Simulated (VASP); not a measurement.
Consider the following.

```
CELL_PARAMETERS angstrom
      3.83878     0.00000     0.00000
      0.00000     3.71941     0.00000
      0.00000     0.00000     3.75139
ATOMIC_POSITIONS crystal
  Cu 0.00000 0.50000 0.50000
  Cu 0.50000 0.00000 0.50000
  Cu 0.50000 0.50000 0.00000
  Au 0.01875 0.00000 0.00000
```

Calculation: PBE GGA, VASP's PBE PAW potentials (set 64) (plane waves; VASP). Settings: 400 eV cut-off, 7×8×7 Γ-centred mesh, first-order Methfessel-Paxton smearing of 0.10 eV, potentials Cu Au.

Unless said otherwise, spin-orbit coupling is left out, though it shifts the bands of the heavy elements here.

**Question.** Predict the energy per atom (σ→0), pressure, band gap (on the k-mesh) with the smallest direct gap where there is one.

**Answer.** 
```
Quantity                                                     Value
------------------------  ----------------------------------------
band gap (on the k-mesh)  none (metal, semimetal or under 0.01 eV)
energy per atom (σ→0)                               -3.641 eV/atom
pressure                                                  1.29 GPa
```

Only differences to runs with the same potentials and settings are physical.

The compound is Cu3Au in the L1_2 structure. The cell was not relaxed at this level, atoms are displaced from their ideal sites.
